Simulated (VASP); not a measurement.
All values below come from PBEsol GGA, VASP's PBE PAW potentials (set 64) (plane waves; VASP).

The input files of a VASP run:

### POSCAR
```
Te2W
3.561550
  1.0000000000   0.0000000000   0.0000000000
 -0.5000000000   0.8660254664   0.0000000000
  0.0000000000   0.0000000000   4.1687551768
Te W
4 2
Cart
 -0.0000005000   0.5773505996   3.6302353831
  0.5000005000   0.2886748668   0.5385197937
  0.5000005000   0.2886748668   1.5458577947
 -0.0000005000   0.5773505996   2.6228973822
 -0.0000005000   0.5773505996   1.0421887942
  0.5000005000   0.2886748668   3.1265663826
```

### KPOINTS
```
Automatic mesh
0
Gamma
5 5 2
0 0 0
```

### INCAR
```
# general
SYSTEM =Te2W
PREC   =Accurate
ENCUT  =300
LREAL  =.False.
LASPH  =.True.

# electronic loop
EDIFF  =1E-6
NELM   =100
ALGO   =Normal
LMAXMIX=6

# smearing
ISMEAR =0
SIGMA  =0.01

# functional
GGA    =PS

# ions
ISIF   =2

# output
LWAVE  =.False.
LCHARG =.False.
```

POTCAR, in this order: Te W_sv (PBE.64 set). Program: vasp_std.

At this cut-off the stress carries a Pulay error, which pulls relaxed volumes low.

Task: Estimate the energy per atom (σ→0), pressure.

Result: 
The energy per atom (σ→0) is -677.7 kJ/mol of atoms and the pressure is -2.45 GPa.

**OSZICAR**
```
...
DAV:   9    -0.421487376278E+02    0.32153E-02   -0.14632E-01   828   0.170E+00    0.968E-01
DAV:  10    -0.421461661559E+02    0.25715E-02   -0.36206E-02   788   0.107E+00    0.225E-01
DAV:  11    -0.421458765516E+02    0.28960E-03   -0.44983E-03   797   0.332E-01    0.813E-02
DAV:  12    -0.421458037021E+02    0.72849E-04   -0.34667E-04   882   0.762E-02    0.248E-02
DAV:  13    -0.421458148190E+02   -0.11117E-04   -0.34918E-05   624   0.273E-02    0.130E-02
DAV:  14    -0.421458138556E+02    0.96335E-06   -0.20303E-05   834   0.226E-02    0.135E-02
DAV:  15    -0.421458135909E+02    0.26473E-06   -0.91780E-07   486   0.576E-03
   1 F= -.42145814E+02 E0= -.42145814E+02  d E =0.000000E+00
```

The structure comes from a computed database's Te2W entry (P6_3/mmc); how it stands against other phases isn't given here. The cell was not relaxed at this level. The run is one of a series of settings (GGA = PS, POTCAR Te W_sv (PBE.64 set) against the base run), some of them coarse on purpose.
